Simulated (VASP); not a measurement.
# Al32ZnH10C4O48 in VASP: single point with PBE+D3(BJ)

Aim: the single point of Al32ZnH10C4O48 with PBE+D3(BJ).

Program: VASP 6.6.1. These are calculated values, not measurements. Logs are shortened: lines on timing, memory, paths and dates and some standing lists are left out, and cuts for length are marked.

### 1 The slab as given

The cell holds a slab with vacuum, 95 atoms: a = 9.518 Å, b = 9.518 Å, c = 23.672 Å, α = 90.00°, β = 90.00°, γ = 120.00°.

The cell was built by a generator and needn't be a form met in nature.

### 2 Single point, PBE+D3(BJ)

Input file INCAR:

```
PREC = Accurate
ENCUT = 400
EDIFF = 1E-6
ISMEAR = 0
SIGMA = 0.05
LREAL = Auto
LASPH = T
NELM = 60
ALGO = Fast
ISIF = 2
LWAVE = F
LCHARG = F
GGA = PE
IVDW = 12
NBANDS = 264
ISYM = 0
LUSENCCL = F
```

Input file KPOINTS:

```
Automatic mesh
0
Gamma
  1 1 1
```

Input file POSCAR:

```
Al32ZnH10C4O48
1.0
    9.5180000000      0.0000000000      0.0000000000
   -4.7590000000      8.2428297932      0.0000000000
    0.0000000000      0.0000000000     23.6715122133
Al O C H Zn
32 48 4 10 1
Direct
    0.0000000000      0.0000000000      0.1970793680
    0.3333333333      0.1666666667      0.3800137447
    0.3333333333      0.1666666667      0.2678822892
    0.1666666667      0.3333333333      0.4508166659
    0.0000000000      0.0000000000      0.3593494775
    0.3333333333      0.1666666667      0.1056121796
    0.1666666667      0.3333333333      0.1764151008
    0.1666666667      0.3333333333      0.2885465564
    0.0000000000      0.5000000000      0.1970793680
    0.3333333333      0.6666666667      0.3800137447
    0.3333333333      0.6666666667      0.2678822892
    0.1666666667      0.8333333333      0.4508166659
    0.0000000000      0.5000000000      0.3593494775
    0.3333333333      0.6666666667      0.1056121796
    0.1666666667      0.8333333333      0.1764151008
    0.1666666667      0.8333333333      0.2885465564
    0.5000000000      0.0000000000      0.1970793680
    0.8333333333      0.1666666667      0.3800137447
    0.8333333333      0.1666666667      0.2678822892
    0.6666666667      0.3333333333      0.4508166659
    0.5000000000      0.0000000000      0.3593494775
    0.8333333333      0.1666666667      0.1056121796
    0.6666666667      0.3333333333      0.1764151008
    0.6666666667      0.3333333333      0.2885465564
    0.5000000000      0.5000000000      0.1970793680
    0.8333333333      0.6666666667      0.3800137447
    0.8333333333      0.6666666667      0.2678822892
    0.6666666667      0.8333333333      0.4508166659
    0.5000000000      0.5000000000      0.3593494775
    0.8333333333      0.6666666667      0.1056121796
    0.6666666667      0.8333333333      0.1764151008
    0.6666666667      0.8333333333      0.2885465564
    0.1531200000      0.0000000000      0.1410136402
    0.0000000000      0.1531200000      0.1410136402
    0.3468800000      0.3468800000      0.1410136402
    0.4864533333      0.1666666667      0.3239480170
    0.3333333333      0.3197866667      0.3239480170
    0.1802133333      0.0135466667      0.3239480170
    0.3468800000      0.0000000000      0.4154152053
    0.0000000000      0.3468800000      0.4154152053
    0.1531200000      0.1531200000      0.4154152053
    0.0135466667      0.3333333333      0.2324808286
    0.1666666667      0.1802133333      0.2324808286
    0.3197866667      0.4864533333      0.2324808286
    0.1531200000      0.5000000000      0.1410136402
    0.0000000000      0.6531200000      0.1410136402
    0.3468800000      0.8468800000      0.1410136402
    0.4864533333      0.6666666667      0.3239480170
    0.3333333333      0.8197866667      0.3239480170
    0.1802133333      0.5135466667      0.3239480170
    0.3468800000      0.5000000000      0.4154152053
    0.0000000000      0.8468800000      0.4154152053
    0.1531200000      0.6531200000      0.4154152053
    0.0135466667      0.8333333333      0.2324808286
    0.1666666667      0.6802133333      0.2324808286
    0.3197866667      0.9864533333      0.2324808286
    0.6531200000      0.0000000000      0.1410136402
    0.5000000000      0.1531200000      0.1410136402
    0.8468800000      0.3468800000      0.1410136402
    0.9864533333      0.1666666667      0.3239480170
    0.8333333333      0.3197866667      0.3239480170
    0.6802133333      0.0135466667      0.3239480170
    0.8468800000      0.0000000000      0.4154152053
    0.5000000000      0.3468800000      0.4154152053
    0.6531200000      0.1531200000      0.4154152053
    0.5135466667      0.3333333333      0.2324808286
    0.6666666667      0.1802133333      0.2324808286
    0.8197866667      0.4864533333      0.2324808286
    0.6531200000      0.5000000000      0.1410136402
    0.5000000000      0.6531200000      0.1410136402
    0.8468800000      0.8468800000      0.1410136402
    0.9864533333      0.6666666667      0.3239480170
    0.8333333333      0.8197866667      0.3239480170
    0.6802133333      0.5135466667      0.3239480170
    0.8468800000      0.5000000000      0.4154152053
    0.5000000000      0.8468800000      0.4154152053
    0.6531200000      0.6531200000      0.4154152053
    0.5135466667      0.8333333333      0.2324808286
    0.6666666667      0.6802133333      0.2324808286
    0.8197866667      0.9864533333      0.2324808286
    0.6666666667      0.8333333333      0.5340390635
    0.4974048881      0.7786568760      0.5566647754
    0.6361089895      0.5836740352      0.5772242939
    0.5925750634      0.4051961770      0.5765591621
    0.7091487372      0.7524992718      0.5484735512
    0.7519846740      0.9554412604      0.5484744991
    0.4974060808      0.7786560190      0.6026171469
    0.4120875532      0.6565438184      0.5422304996
    0.4549208227      0.8594840860      0.5422307220
    0.5430903222      0.5922553247      0.6013302348
    0.7478222394      0.6519654774      0.6013638883
    0.4772551357      0.3289942297      0.5552069131
    0.6855432245      0.3897355068      0.5552137181
    0.5813802477      0.3593522766      0.6195833414
    0.6531200000      0.6531200000      0.4956128701
```

Potentials or basis: VASP PAW PBE potentials, release 64 (Al, O, C, H, Zn).

Launch:

```console
$ cat potpaw_PBE.64/Al/POTCAR potpaw_PBE.64/O/POTCAR potpaw_PBE.64/C/POTCAR potpaw_PBE.64/H/POTCAR potpaw_PBE.64/Zn/POTCAR > POTCAR
$ mpirun -np 1 vasp_gam > vasp.out
```

OUTCAR:

```text
PREC = Accurate
   ENCUT = 400
   EDIFF = 1E-6
   ISMEAR = 0
   LREAL = Auto
   LASPH = T
   NELM = 60
   ISIF = 2
   GGA = PE
   IVDW = 12
   ISYM = 0
 IVDW          = 12

 ion  position               nearest neighbor table
   1  0.000  0.000  0.197-  80 1.85  43 1.85  54 1.85  71 1.97  34 1.97  33 1.97   7 2.79  31 2.79
                            15 2.79  27 3.22   3 3.22  19 3.22
   2  0.333  0.167  0.380-  41 1.85  64 1.85  39 1.85  37 1.97  38 1.97  36 1.97   3 2.65  29 2.79
                             5 2.79  21 2.79   4 3.22  12 3.22  20 3.22
   3  0.333  0.167  0.268-  43 1.85  66 1.85  56 1.85  37 1.97  38 1.97  36 1.97   2 2.65   8 2.79
                            16 2.79  24 2.79  25 3.22   1 3.22  17 3.22
   4  0.167  0.333  0.451-  41 1.85  51 1.85  40 1.85   2 3.22  10 3.22  18 3.22
   5  0.000  0.000  0.359-  38 1.85  73 1.85  60 1.85  41 1.97  52 1.97  63 1.97  26 2.79   2 2.79
                            18 2.79   8 3.22  32 3.22  16 3.22
   6  0.333  0.167  0.106-  35 1.85  33 1.85  58 1.85   7 3.22  15 3.22  23 3.22
   7  0.167  0.333  0.176-  35 1.85  34 1.85  45 1.85  43 1.97  44 1.97  42 1.97   8 2.65   1 2.79
                            25 2.79   9 2.79   6 3.22  14 3.22  22 3.22
   8  0.167  0.333  0.289-  37 1.85  60 1.85  50 1.85  43 1.97  44 1.97  42 1.97   7 2.65   3 2.79
                            11 2.79  19 2.79   5 3.22  29 3.22  13 3.22
   9  0.000  0.500  0.197-  68 1.85  55 1.85  42 1.85  59 1.97  46 1.97  45 1.97  15 2.79  23 2.79
                             7 2.79  19 3.22  11 3.22  27 3.22
  10  0.333  0.667  0.380-  53 1.85  76 1.85  51 1.85  49 1.97  50 1.97  48 1.97  11 2.65  21 2.79
[... 13 lines left out ...]
  18  0.833  0.167  0.380-  65 1.85  40 1.85  63 1.85  61 1.97  62 1.97  60 1.97  19 2.65  13 2.79
                            21 2.79   5 2.79  20 3.22  28 3.22   4 3.22
  19  0.833  0.167  0.268-  67 1.85  42 1.85  80 1.85  61 1.97  62 1.97  60 1.97  18 2.65  24 2.79
                            32 2.79   8 2.79   9 3.22  17 3.22   1 3.22
  20  0.667  0.333  0.451-  65 1.85  75 1.85  64 1.85  18 3.22  26 3.22   2 3.22
  21  0.500  0.000  0.359-  62 1.85  49 1.85  36 1.85  65 1.97  76 1.97  39 1.97  10 2.79  18 2.79
                             2 2.79  24 3.22  16 3.22  32 3.22
  22  0.833  0.167  0.106-  59 1.85  57 1.85  34 1.85  23 3.22  31 3.22   7 3.22
  23  0.667  0.333  0.176-  59 1.85  58 1.85  69 1.85  67 1.97  68 1.97  66 1.97  24 2.65  17 2.79
                             9 2.79  25 2.79  22 3.22  30 3.22   6 3.22
  24  0.667  0.333  0.289-  61 1.85  36 1.85  74 1.85  67 1.97  68 1.97  66 1.97  23 2.65  19 2.79
                            27 2.79   3 2.79  21 3.22  13 3.22  29 3.22
  25  0.500  0.500  0.197-  44 1.85  79 1.85  66 1.85  70 1.97  35 1.97  69 1.97  31 2.79   7 2.79
                            23 2.79   3 3.22  27 3.22  11 3.22
  26  0.833  0.667  0.380-  77 1.85  52 1.85  75 1.85  73 1.97  74 1.97  72 1.97  27 2.65   5 2.79
                            29 2.79  13 2.79  95 3.20  28 3.22  20 3.22  12 3.22
  27  0.833  0.667  0.268-  79 1.85  54 1.85  68 1.85  73 1.97  74 1.97  72 1.97  26 2.65  32 2.79
                            24 2.79  16 2.79   1 3.22  25 3.22   9 3.22
  28  0.667  0.833  0.451-  77 1.85  63 1.85  76 1.85  95 1.97  81 1.97  26 3.22  18 3.22  10 3.22

  29  0.500  0.500  0.359-  74 1.85  37 1.85  48 1.85  64 1.97  77 1.97  51 1.97   2 2.79  26 2.79
                            10 2.79  32 3.22   8 3.22  24 3.22
  30  0.833  0.667  0.106-  71 1.85  69 1.85  46 1.85  31 3.22  23 3.22  15 3.22
  31  0.667  0.833  0.176-  71 1.85  70 1.85  57 1.85  79 1.97  80 1.97  78 1.97  32 2.65  25 2.79
                             1 2.79  17 2.79  30 3.22  22 3.22  14 3.22
  32  0.667  0.833  0.289-  73 1.85  48 1.85  62 1.85  79 1.97  80 1.97  78 1.97  31 2.65  27 2.79
                            19 2.79  11 2.79  29 3.22   5 3.22  21 3.22
  33  0.153  0.000  0.141-   6 1.85  15 1.85   1 1.97
  34  0.000  0.153  0.141-   7 1.85  22 1.85   1 1.97
  35  0.347  0.347  0.141-   6 1.85   7 1.85  25 1.97
  36  0.486  0.167  0.324-  21 1.85  24 1.85   2 1.97   3 1.97
  37  0.333  0.320  0.324-  29 1.85   8 1.85   2 1.97   3 1.97
  38  0.180  0.014  0.324-   5 1.85  16 1.85   2 1.97   3 1.97
[... 27 lines left out ...]
  66  0.514  0.333  0.232-   3 1.85  25 1.85  24 1.97  23 1.97
  67  0.667  0.180  0.232-  19 1.85  17 1.85  24 1.97  23 1.97
  68  0.820  0.486  0.232-   9 1.85  27 1.85  24 1.97  23 1.97
  69  0.653  0.500  0.141-  30 1.85  23 1.85  25 1.97
[... 286 lines left out ...]
   EDIFF  = 0.1E-05   stopping-criterion for ELM
   LREAL  =      T    real-space projection
   EDIFFG = 0.1E-04   stopping-criterion for IOM
   NSW    =      0    number of steps for IOM
   IBRION =     -1    ionic relax: 0-MD 1-quasi-New 2-CG
   NFREE  =      0    steps in history (QN), initial steepest desc. (CG)
   ISIF   =      2    stress and relaxation
   ISYM   =      0    0-nonsym 1-usesym 2-fastsym
   POTIM  = 0.5000    time-step for ionic-motion
   TEBEG  =    0.0;   TEEND  =   0.0 temperature during run
   PSTRESS=    0.0 pullay stress
   NELECT =     422.0000    total number of electrons
   NUPDOWN=      -1.0000    fix difference up-down
   EMIN   =  10.00;   EMAX   =-10.00  energy-range for DOS
   EFERMI =   0.00;   METHOD = LEGACY
   ISMEAR =     0;   SIGMA  =   0.05  broadening in eV -4-tet -1-fermi 0-gaus
   EFERMI_NEDOS =   21; number of points for ismear=-14 and -15
   IALGO  =     68    algorithm
   IMIX   =      4    mixing-type and parameters
     AMIX     =   0.40;   BMIX     =  1.00
     AMIX_MAG =   1.60;   BMIX_MAG =  1.00
  volume/ion in A,a.u.               =      19.55       131.92
  Fermi-wavevector in a.u.,A,eV,Ry     =   0.998994  1.887825 13.578470  0.997989
  Thomas-Fermi vector in A             =   2.131255
   LORBIT       =      0    0 simple, 1 ext, 2 COOP (PROOUT), +10 PAW based schemes
   GGA     = PE    functional components
   LHFCALC =     F    Hartree Fock is set to
   AEXX    =    0.0000 exact exchange contribution
   IVDW    =    12    specifies the selected vdW correction
   LEPSILON=     F    determine dielectric tensor
   LRPA    =     F    only Hartree local field effects (RPA)
 non-spin polarized calculation
 RMM-DIIS sequential band-by-band and
 Gauss-broadening in eV      SIGMA  =   0.05
  energy-cutoff  :      400.00
  volume of cell :     1857.15
 maximum number of plane-waves:     16839
 NGX is ok and might be reduce to    64
   NGX = 31   NGY = 31   NGZ = 77

 number of electron     421.9999998 magnetization

 Free energy of the ion-electron system (eV)
  ---------------------------------------------------
  ext. energy  EPLUGINS =         0.00000000
  ---------------------------------------------------
  free energy    TOTEN  =      -634.81588897 eV

  energy without entropy =     -634.81487473  energy(sigma->0) =     -634.81538185

 E-fermi :   0.8700     XC(G=0):  -5.7116

 val. band max:        0.7697897329   @ k =   0.0000   0.0000   0.0000
 cond. band min:       0.9702687689   @ k =   0.0000   0.0000   0.0000
 fundamental gap:      0.2004790361
 Fermi energy:         0.8700328887

 k-point     1 :       0.0000    0.0000    0.0000
  band No.  band energies     occupation
      1     -19.1070      2.00000
      2     -18.7016      2.00000
      3     -18.2046      2.00000
      4     -18.1932      2.00000
      5     -18.1416      2.00000
      6     -18.0643      2.00000
[... 215 lines left out ...]
    222       3.9839      0.00000
    223       4.4437      0.00000
 [bands above 223 left out]

------------------------ aborting loop because EDIFF is reached ----------------------------------------

 Edisp (eV)  -15.30708

 E8    (eV) :    -5.8661

  FORCE on cell =-STRESS in cart. coord.  units (eV):
  Direction    XX          YY          ZZ          XY          YZ          ZX
  --------------------------------------------------------------------------------------
  -------------------------------------------------------------------------------------
  Total     -17.09253    -0.69483   -74.95038    -9.00177    -6.83619     3.81539
  in kB     -14.74582    -0.59943   -64.66011    -7.76588    -5.89762     3.29156
  external pressure =      -26.67 kB  Pullay stress =        0.00 kB

 VOLUME and BASIS-vectors are now :
 -----------------------------------------------------------------------------
  energy-cutoff  :      400.00
  volume of cell :     1857.15
      direct lattice vectors                 reciprocal lattice vectors
     9.518000000  0.000000000  0.000000000     0.105064089  0.060658780 -0.000000000
    -4.759000000  8.242829793  0.000000000     0.000000000  0.121317560  0.000000000
     0.000000000  0.000000000 23.671512213     0.000000000 -0.000000000  0.042244872

 POSITION                                       TOTAL-FORCE (eV/Angst)
 -----------------------------------------------------------------------------------
      0.00000      0.00000      4.66517        -0.012641      0.011599     -2.063621
      2.37950      1.37380      8.99550        -0.011026     -0.136156      0.658918
      2.37950      1.37380      6.34118         0.018676     -0.025433     -0.144056
      0.00000      2.74761     10.67151        -0.265972     -0.324662     -6.476599
      0.00000      0.00000      8.50635        -0.615328      0.226798      2.177781
      2.37950      1.37380      2.50000        -0.000920     -0.001842      6.561205
[... 87 lines left out ...]
      3.82342      2.96208     14.66647         0.285983     -0.596560      0.352702
      3.10820      5.38356     11.73191         3.353867     -9.193398      0.001578
 -----------------------------------------------------------------------------------
    total drift:                               -0.000338      0.000041     -0.010066

  FREE ENERGIE OF THE ION-ELECTRON SYSTEM (eV)
  ---------------------------------------------------
  free  energy   TOTEN  =      -650.1229650747 eV

  energy  without entropy=     -650.1219508390  energy(sigma->0) =     -650.12245796
```

It took 3.9 min on 1 × NVIDIA H100 80GB with 1 thread of AMD EPYC 7R13 (Zen 3), shared host; peak memory 2 GiB.

What came out:

| Quantity | Value |
| --- | --- |
| Free energy | -650.1230 eV |
| Largest force | 12.652 eV/Å |
| Band gap on the k mesh | 0.20 eV, direct |
| Dispersion energy per atom | -0.161 eV |

Forces in eV/Å, atoms in the order of the input:
```
Al  -0.013  0.012 -2.064
Al  -0.011 -0.136  0.659
Al   0.019 -0.025 -0.144
Al  -0.266 -0.325 -6.477
Al  -0.615  0.227  2.178
Al  -0.001 -0.002  6.561
Al  -0.011 -0.006 -0.803
Al  -0.091 -0.097  0.017
Al   0.018 -0.005 -2.069
Al  -0.022  0.731  0.780
Al  -0.061  0.072 -0.112
Al   0.319  0.043 -6.500
Al   0.139 -0.033  1.896
Al  -0.002  0.000  6.560
Al   0.010  0.000 -0.805
Al   0.128  0.005  0.019
Al   0.006  0.000 -2.042
Al   0.206 -0.575  0.931
Al   0.012 -0.079 -0.004
Al   0.299 -0.595 -6.252
Al   0.346 -0.404  2.247
Al   0.001  0.001  6.565
Al   0.006 -0.014 -0.814
Al   0.060 -0.116 -0.024
Al  -0.010 -0.001 -2.090
Al   1.038  0.110 -0.288
Al   0.030  0.045 -0.218
Al  -3.795  8.049 -8.995
Al  -0.339 -0.702  1.119
Al   0.002  0.001  6.560
Al  -0.006  0.017 -0.803
Al  -0.102  0.205  0.022
O    1.899  0.600 -1.442
O   -1.470  1.345 -1.447
O   -0.430 -1.943 -1.439
O    0.019 -0.063 -0.079
O    0.104  0.225 -0.011
O   -0.203 -0.040 -0.038
O   -2.066 -0.545  1.497
O    1.515 -1.152  1.452
O    0.584  2.070  1.507
O   -0.104  0.162  0.109
O   -0.035 -0.148  0.139
O    0.171  0.028  0.158
O    1.902  0.602 -1.446
O   -1.471  1.344 -1.442
O   -0.429 -1.946 -1.444
O    0.380 -0.320  0.079
O   -0.120  0.073 -0.288
O   -0.119 -0.016 -0.032
O   -1.472 -0.494  1.662
O    1.247 -1.658  1.667
O    0.301  1.878  1.459
O   -0.110  0.119  0.167
O   -0.086 -0.174  0.122
O    0.146  0.035  0.130
O    1.899  0.600 -1.447
O   -1.470  1.347 -1.445
O   -0.432 -1.945 -1.443
O    0.207  0.057 -0.282
O    0.029  0.279 -0.068
O   -0.159  0.046 -0.329
O   -1.448 -0.525  0.709
O    1.422 -0.865  1.563
O    0.265  2.186  1.519
O   -0.099  0.150  0.171
O   -0.086 -0.125  0.114
O    0.131  0.037  0.185
O    1.898  0.600 -1.436
O   -1.465  1.344 -1.439
O   -0.431 -1.949 -1.444
O    0.027 -0.163 -0.017
O    0.065 -0.184  0.068
O   -0.294  0.138  0.193
O   -2.271 -0.365  1.664
O    1.178 -1.660  0.822
O    0.683  1.308  1.249
O   -0.090  0.096  0.131
O   -0.048 -0.168  0.174
O    0.195 -0.013  0.109
C   -1.948  3.717  0.435
C    0.021  0.326  0.131
C    1.495 -4.118  0.043
C   -0.484  0.043  0.950
H    0.086  2.804  3.123
H    0.123  0.538 -0.472
H   -0.129 -0.009  0.508
H   -0.378 -0.352 -0.107
H   -0.278  0.148 -0.294
H   -0.190  0.064 -0.210
H    0.430  0.308 -0.001
H   -0.207 -0.193 -0.185
H    0.662 -0.095 -0.250
H    0.286 -0.597  0.353
Zn   3.354 -9.193  0.002
```

Caveat: the cutoff is under 1.25 times the usual one of these potentials, so pressure, stress and relaxed cells hold a basis-set (Pulay) error.
